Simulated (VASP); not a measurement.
VASP runs on Tl (space group P6_3/mmc) share one base input (PBE GGA, plane waves, VASP's PBE PAW potentials (set 64)) and change the settings named in each case.

### KPOINTS
```
Automatic mesh
0
Gamma
7 7 4
0 0 0
```

POSCAR:
```
Tl
1.0
  3.5609920000   0.0000000000   0.0000000000
 -1.7804960000   3.0839090000   0.0000000000
  0.0000000000   0.0000000000   5.7493270000
Tl
2
Direct
  0.3333330000   0.6666670000   0.2500000000
  0.6666670000   0.3333330000   0.7500000000
```

INCAR:
```
ALGO = Normal
EDIFF = 1E-6
ENCUT = 300
GGA = PE
ISIF = 2
ISMEAR = 0
LASPH = T
LCHARG = F
LMAXMIX = 4
LREAL = F
LWAVE = F
NELM = 100
PREC = Accurate
SIGMA = 0.272
SYSTEM = Tl
```

POTCAR, in this order: Tl_d (PBE.64 set). Program: vasp_std.

```tsv
change	E(σ→0) (eV/atom)	pressure (GPa)	−TS (eV)
base run	-2.1982	-0.51	-0.0558
GGA removed, POTCAR Tl_d (LDA.64 set)	-2.8415	?	?
GGA_COMPAT = .FALSE., LNONCOLLINEAR = .TRUE., LSORBIT = .TRUE., MAGMOM = 0.0 0.0 0.0 0.0 0.0 0.0, program vasp_ncl	-2.4954	?	?
KPOINTS 1×1×1 Γ-centred mesh	-7.0391	-30.78	0.0000
```

### Question
Complete the blanks.

### Answer

- GGA_COMPAT = .FALSE., LNONCOLLINEAR = .TRUE., LSORBIT = .TRUE., MAGMOM = 0.0 0.0 0.0 0.0 0.0 0.0, program vasp_ncl, pressure (GPa): -0.82
- GGA_COMPAT = .FALSE., LNONCOLLINEAR = .TRUE., LSORBIT = .TRUE., MAGMOM = 0.0 0.0 0.0 0.0 0.0 0.0, program vasp_ncl, −TS (eV): -0.0506
- GGA removed, POTCAR Tl_d (LDA.64 set), pressure (GPa): -4.52
- GGA removed, POTCAR Tl_d (LDA.64 set), −TS (eV): -0.0562

Energies of different potentials or functionals have different zeros.  Unless said otherwise, spin-orbit coupling is left out, though it shifts the bands of the heavy elements here. At 300 eV the pressure can carry a Pulay error.

Left out are runs that ran out of time, are held back, or changed the cell or the kind of run, fixed moments of cells without a moment, rows past the twelfth, gaps on odd meshes, pressures of charged cells and columns that move by less than the noise.

The structure comes from a computed database's Tl entry; how it stands against other phases isn't given here. The cell was not relaxed at this level, its lattice was scaled by up to 2.5 %.
